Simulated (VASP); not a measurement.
These are PBE GGA, VASP's PBE PAW potentials (set 64) (plane waves; VASP) values and carry that method's errors.

Input for VASP

### KPOINTS
```
K-points
0
Gamma
1 1 1
0 0 0
```

### INCAR
```
ALGO = Fast
EDIFF = 1E-6
ENCUT = 400
GGA = PE
ISMEAR = 0
ISPIN = 2
ISYM = 0
LASPH = .TRUE.
LCHARG = .FALSE.
LHYPERFINE = .TRUE.
LMAXMIX = 6
LORBIT = 11
LREAL = Auto
LWAVE = .TRUE.
NELECT = 715.0
NELM = 100
NELMIN = 4
NUPDOWN = 1
PREC = Normal
SIGMA = 0.05
SYSTEM = La36O53
```

File POSCAR:
```
La36O53
1
   11.8208521095     0.0000000000     0.0000000000
   -5.9104260547    10.2371572038     0.0000000000
    0.0000000000     0.0000000000    12.3173448209
La O
36 53
Direct
  0.2219466510   0.1108966631   0.3775041827
  0.1114890155   0.2212628489   0.1242118306
  0.2225234856   0.1114893617   0.8763765020
  0.1113400552   0.2228172797   0.6226215170
  0.2216673098   0.4461364258   0.3740910279
  0.1149936566   0.5559267547   0.1256705662
  0.2227438237   0.4439434756   0.8749149321
  0.1112172665   0.5553329363   0.6235279407
  0.2237245900   0.7748930232   0.3749543301
  0.1103695813   0.8891685775   0.1249376930
  0.2215804649   0.7776475493   0.8767680546
  0.1114497848   0.8884214253   0.6233240630
  0.5559083778   0.1118080850   0.3763595827
  0.4441401482   0.2230468885   0.1239647984
  0.5550385237   0.1098938569   0.8771765701
  0.4441481420   0.2220683411   0.6239367591
  0.5579491738   0.4414120110   0.3763870885
  0.4438952138   0.5596590945   0.1185099216
  0.5544938651   0.4445792235   0.8754000579
  0.4449983718   0.5559347050   0.6180020214
  0.5539515745   0.7792494017   0.3722075750
  0.4419085414   0.8854386038   0.1253026436
  0.5561110509   0.7783275072   0.8746486128
  0.4444767782   0.8886654744   0.6229577690
  0.8891502366   0.1104811110   0.3759477799
  0.7776057024   0.2222213229   0.1238383243
  0.8883084183   0.1104600353   0.8763945471
  0.7778193381   0.2217825531   0.6248840088
  0.8877944611   0.4437166818   0.3761342150
  0.7756322565   0.5549107148   0.1237702664
  0.8900576484   0.4459266205   0.8773515567
  0.7776291578   0.5559124618   0.6239390451
  0.8883672543   0.7768986020   0.3769586038
  0.7802190066   0.8887952209   0.1235367020
  0.8894132962   0.7775126907   0.8763590445
  0.7770332564   0.8882233886   0.6222210009
  0.2232117578   0.1109065407   0.1780311686
  0.1105492643   0.2212243771   0.3238288284
  0.0000192783   0.9996692723   0.9991505007
  0.2220547464   0.1108439066   0.6772637223
  0.1107745599   0.2220531436   0.8222243782
  0.9993107359   0.0000315090   0.5001665810
  0.2231588225   0.4387793371   0.1787593669
  0.1050578412   0.5522132242   0.3227811384
  0.0022798110   0.3341377378   0.0002301341
  0.2228491473   0.4438587660   0.6766121708
  0.1112216352   0.5552537452   0.8228705951
  0.0013596865   0.3349140067   0.5020007118
  0.2188432401   0.7793835314   0.1766561021
  0.1111637380   0.8881922998   0.3250079716
  0.9993867844   0.6663519357   0.9974442507
  0.2216036596   0.7780677813   0.6778398623
  0.1114647544   0.8891060152   0.8227664873
  0.9988763576   0.6652309250   0.5011763186
  0.5553552548   0.1111247184   0.1759546859
  0.4439923429   0.2211135904   0.3227662516
  0.3332761889   0.0001677793   0.9992517322
  0.5558973482   0.1113064606   0.6778920256
  0.4445927212   0.2220089003   0.8226686577
  0.3344988410   0.0006411502   0.5013709396
  0.5514299613   0.4463491273   0.1814529318
  0.3312168319   0.3289803862   0.9981651022
  0.5547630794   0.4442206309   0.6771404286
  0.4448399343   0.5560665429   0.8220797181
  0.3323794460   0.3300464590   0.4992386200
  0.5621196260   0.7814813002   0.1767445163
  0.4467585901   0.8947937785   0.3230875425
  0.3317022479   0.6674309160   0.0020378776
  0.5559245911   0.7776322641   0.6762077287
  0.4442694853   0.8886968624   0.8225459767
  0.3314386266   0.6674697364   0.5019015251
  0.8884558609   0.1117531179   0.1767252231
  0.7778014808   0.2216072483   0.3233578733
  0.6673314485   0.0007642979   0.9968431083
  0.8886674757   0.1111862462   0.6776198585
  0.7780155095   0.2226634577   0.8243189520
  0.6665569720   0.0004280088   0.5035215297
  0.8886519137   0.4441099360   0.1757672319
  0.7776561674   0.5550495336   0.3221694995
  0.6649679806   0.3346747746   0.0013423970
  0.8887210519   0.4441754592   0.6783450703
  0.7773421573   0.5554263587   0.8231630165
  0.6656473889   0.3353908215   0.5010722417
  0.8893148998   0.7761801363   0.1774907963
  0.7782845225   0.8889088559   0.3234975816
  0.6695009733   0.6675523633   0.0015575089
  0.8899000640   0.7781680052   0.6777250498
  0.7776363743   0.8884021227   0.8224829662
  0.6701843429   0.6668906814   0.5015424121
```

POTCAR, in this order: La O (PBE.64 set). Program: vasp_gam. Read from the step before: WAVECAR. The INCAR's line for the spin-polarised start is left out here.

Output

OSZICAR:
```
       N       E                     dE             d eps       ncg     rms          rms(c)
DAV:   1    -0.732918818654E+03   -0.73292E+03   -0.47674E-04  2944   0.734E-02    0.188E-02
RMM:   2    -0.732918790402E+03    0.28252E-04   -0.11792E-04  2505   0.339E-02    0.133E-02
RMM:   3    -0.732918781275E+03    0.91270E-05   -0.24039E-04  2675   0.262E-02    0.106E-02
RMM:   4    -0.732918779106E+03    0.21695E-05   -0.23011E-05  2411   0.866E-03    0.564E-03
RMM:   5    -0.732918780012E+03   -0.90629E-06   -0.22691E-05  2173   0.119E-02    0.408E-03
RMM:   6    -0.732918779936E+03    0.75881E-07   -0.47457E-06  1851   0.530E-03
   1 F= -.73291878E+03 E0= -.73291878E+03  d E =-.450091E-08  mag=     1.0000
```

OUTCAR:
```
------------------------ aborting loop because EDIFF is reached ----------------------------------------
  FORCE on cell =-STRESS in cart. coord.  units (eV):
  Direction    XX          YY          ZZ          XY          YZ          ZX
  --------------------------------------------------------------------------------------
  Total      -21.0781791    -20.5886414    -17.2703163      0.2046303     -0.0577782      0.1918845
  in kB      -22.6567919    -22.1305912    -18.5637460      0.2199557     -0.0621054      0.2062554
  external PRESSURE =     -21.1170430 kB  Pullay stress =       0.0000000 kB
  volume of cell :     1490.55
      direct lattice vectors                 reciprocal lattice vectors
    11.820852110  0.000000000  0.000000000     0.084596270  0.048841684  0.000000000
    -5.910426055 10.237157204  0.000000000     0.000000000  0.097683369  0.000000000
     0.000000000  0.000000000 12.317344821     0.000000000  0.000000000  0.081186328
 POSITION                                       TOTAL-FORCE (eV/Angst)
 -----------------------------------------------------------------------------------
      1.96815      1.13527      4.64985         0.021166     -0.024446     -0.011576
      0.01014      2.26510      1.52996        -0.009172      0.002582     -0.034246
      1.97147      1.14133     10.79463        -0.007622     -0.014611     -0.015279
     -0.00081      2.28102      7.66904        -0.010726     -0.024275      0.027331
     -0.01656      4.56717      4.60781        -0.037238      0.022294     -0.022136
     -1.92644      5.69111      1.54793        -0.006616      0.006389     -0.007370
      0.00913      4.54472     10.77663        -0.032177     -0.031513      0.011009
     -1.96757      5.68503      7.68021         0.009239     -0.005815     -0.007390
     -1.93533      7.93270      4.61844         0.020696      0.006515      0.002763
     -3.95070      9.10256      1.53890         0.062132      0.024444     -0.019545
     -1.97696      7.96090     10.79945        -0.003630      0.008324      0.002312
     -3.93352      9.09491      7.67770         0.004437      0.026255      0.011848
      5.91048      1.14460      4.63575        -0.024871     -0.021761     -0.002274
      3.93181      2.28337      1.52692         0.014681     -0.018901     -0.017100
      5.91151      1.12500     10.80449        -0.011483      0.021738     -0.000839
      3.93769      2.27335      7.68524         0.003318     -0.034618      0.021228
      3.98650      4.51880      4.63609        -0.012490     -0.023276     -0.002122
      1.93940      5.72932      1.45973        -0.043626     -0.039909      0.014240
      3.92694      4.55123     10.78260         0.015428     -0.034696      0.000617
      1.97445      5.69119      7.61214        -0.031418     -0.005951      0.012595
      1.94248      7.97730      4.58461        -0.057192     -0.006195      0.039419
     -0.00958      9.06437      1.54340        -0.003180      0.004266      0.002741
      1.97346      7.96786     10.77335        -0.015449      0.008036      0.007768
      0.00170      9.09741      7.67319        -0.036281      0.003564      0.003718
      9.85752      1.13101      4.63068         0.008359      0.031435      0.010657
      7.87854      2.27491      1.52536        -0.004901      0.009938     -0.027617
      9.84770      1.13080     10.79485         0.019796      0.041145     -0.014558
      7.88366      2.27042      7.69691         0.009719      0.019188      0.020235
      7.87193      4.54240      4.63297         0.052986      0.002320      0.010701
      5.88888      5.68071      1.52452         0.028565     -0.027739     -0.013576
      7.88562      4.56502     10.80664         0.012074     -0.023696     -0.008961
      5.90656      5.69096      7.68527         0.020294     -0.011595      0.025784
      5.90946      7.95323      4.64313         0.041020      0.032478      0.023015
      3.96970      9.09874      1.52164        -0.053109      0.014816     -0.000814
      5.91819      7.95952     10.79442         0.023891      0.021080     -0.022544
      3.93542      9.09288      7.66411         0.032695      0.033980      0.026104
      1.98305      1.13537      2.19287        -0.002053     -0.007215     -0.012416
     -0.00074      2.26471      3.98871        -0.010922     -0.004115      0.006219
     -5.90824     10.23377     12.30688        -0.012649     -0.016323      0.039527
      1.96974      1.13473      8.34209        -0.003195     -0.003060     -0.011148
     -0.00298      2.27319     10.12762         0.004487      0.003952     -0.004512
     11.81252      0.00032      6.16072        -0.009333     -0.002402     -0.015035
      0.04455      4.49185      2.20184        -0.022422      0.008668     -0.012856
     -2.02194      5.65309      3.97581         0.015342     -0.009161      0.004813
     -1.94795      3.42062      0.00283        -0.009925     -0.002619     -0.009459
      0.01087      4.54385      8.33407         0.013154      0.016858     -0.018150
     -1.96705      5.68422     10.13558         0.004810     -0.001092      0.000600
     -1.96341      3.42857      6.18332        -0.019211     -0.034295      0.019192
     -2.01958      7.97867      2.17593         0.016372     -0.006880     -0.013824
     -3.93554      9.09256      4.00324        -0.033859     -0.001693      0.001657
      7.87518      6.82155     12.28586        -0.010717      0.002934      0.009481
     -1.97917      7.96520      8.34919         0.009485     -0.010497     -0.005560
     -3.93739      9.10192     10.13430        -0.006206     -0.013351      0.002543
      7.87577      6.81007      6.17316        -0.019997     -0.013514     -0.016714
      5.90798      1.13760      2.16729         0.004949      0.017511     -0.004350
      3.94149      2.26357      3.97562         0.004734      0.036939     -0.001509
      3.93862      0.00172     12.30813         0.008876     -0.003702     -0.000495
      5.91331      1.13946      8.34983         0.006746      0.001468      0.002670
      3.94330      2.27274     10.13309         0.005369      0.012158      0.011112
      3.95027      0.00656      6.17556         0.003227      0.016144      0.010836
      3.88026      4.56935      2.23502         0.020202      0.015592      0.018325
      1.97085      3.36782     12.29474         0.014452      0.014679      0.020112
      3.93224      4.54756      8.34057        -0.003379      0.019567      0.003483
      1.97180      5.69254     10.12584         0.007815      0.014055     -0.008068
      1.97829      3.37874      6.14929         0.014783      0.017050      0.021771
      2.02585      8.00015      2.17702         0.021624     -0.022834      0.014890
     -0.00755      9.16014      3.97958         0.021236     -0.011114     -0.007782
     -0.02380      6.83260      0.02510         0.017659      0.009831     -0.007210
      1.97536      7.96074      8.32908         0.006932     -0.008943      0.015454
     -0.00093      9.09773     10.13158         0.014916     -0.009581      0.014439
     -0.02714      6.83299      6.18209         0.013389      0.009685     -0.036803
      9.84180      1.14403      2.17679         0.001622     -0.032659      0.017230
      7.88448      2.26863      3.98291         0.003171      0.005068     -0.000418
      7.88391      0.00782     12.27846         0.006891     -0.021639      0.033939
      9.84765      1.13823      8.34648        -0.004435     -0.010892     -0.021443
      7.88077      2.27944     10.15342        -0.011262      0.012032     -0.001433
      7.87674      0.00438      6.20205         0.007951     -0.012500     -0.050061
      7.87974      4.54642      2.16499        -0.034097      0.021069     -0.004170
      5.91198      5.68213      3.96827        -0.015833      0.008058     -0.001920
      5.88242      3.42612      0.01653        -0.016531      0.017710      0.025443
      7.88017      4.54709      8.35541        -0.012150      0.009124     -0.013887
      5.90604      5.68599     10.13918        -0.010702     -0.005467     -0.005473
      5.88622      3.43345      6.17188         0.000256     -0.010615     -0.011804
      5.92490      7.94588      2.18622        -0.016260     -0.009982      0.013362
      3.94616      9.09990      3.98463         0.017724      0.005837     -0.004662
      3.96855      6.83384      0.01918         0.003790      0.011628     -0.033369
      5.92007      7.96623      8.34777        -0.014996     -0.012419     -0.004495
      3.94149      9.09471     10.13081        -0.005110     -0.015751     -0.009803
      3.98054      6.82706      6.17767         0.013963      0.014909     -0.004406
 -----------------------------------------------------------------------------------
    total drift:                               -0.005261     -0.011338     -0.011743
  FREE ENERGIE OF THE ION-ELECTRON SYSTEM (eV)
  ---------------------------------------------------
  free  energy   TOTEN  =      -732.9187799363 eV

  energy  without entropy=     -732.9187799318  energy(sigma->0) =     -732.91877993
...
```
(Selected blocks of OUTCAR.)

OUTCAR:
```
 val. band max:        9.2197554450   @ k =   0.0000   0.0000   0.0000

 cond. band min:       9.5998593310   @ k =   0.0000   0.0000   0.0000


 Fermi energy:         9.4175566922

 spin component 1

 k-point     1 :       0.0000    0.0000    0.0000
  band No.  band energies     occupation
      1     -24.0407      1.00000
      2     -23.9477      1.00000
      3     -23.9207      1.00000
      4     -23.9134      1.00000
      5     -23.9058      1.00000
      6     -23.9046      1.00000
      7     -23.9001      1.00000
      8     -23.8905      1.00000
      9     -23.8845      1.00000
     10     -23.8562      1.00000
     11     -23.8537      1.00000
     12     -23.8492      1.00000
     13     -23.8452      1.00000
     14     -23.8441      1.00000
     15     -23.8370      1.00000
     16     -23.8312      1.00000
     17     -23.8254      1.00000
     18     -23.8244      1.00000
     19     -23.8179      1.00000
     20     -23.8153      1.00000
     21     -23.8092      1.00000
     22     -23.8047      1.00000
     23     -23.7917      1.00000
     24     -23.7892      1.00000
     25     -23.7863      1.00000
     26     -23.7838      1.00000
     27     -23.7788      1.00000
     28     -23.7778      1.00000
     29     -23.7708      1.00000
     30     -23.7682      1.00000
     31     -23.7632      1.00000
     32     -23.7624      1.00000
     33     -23.7593      1.00000
     34     -23.7545      1.00000
     35     -23.7488      1.00000
     36     -23.7446      1.00000
     37     -11.5706      1.00000
     38     -11.5185      1.00000
     39     -11.5105      1.00000
     40     -11.4882      1.00000
     41     -11.4610      1.00000
     42     -11.4550      1.00000
     43     -11.4471      1.00000
     44     -11.4354      1.00000
     45     -11.4327      1.00000
     46     -11.4225      1.00000
     47     -11.4051      1.00000
     48     -11.3974      1.00000
     49     -11.3945      1.00000
...
```

This is a single-point run at fixed geometry, converged in its electronic steps; forces of up to 0.07 eV/Å remain. At this cut-off the stress carries a Pulay error, which pulls relaxed volumes low. The cell is charged, with a uniform compensating background.  The supercell is sampled at Γ alone, which is coarse: total energies, pressure and levels can be off, energies of defects by several tenths of an eV. The run has a spin-polarised start.

The cell is a supercell with a defect: trigonal La2O3 (P-3m1), the stable phase at room temperature, with one oxygen atom removed, charge -1.
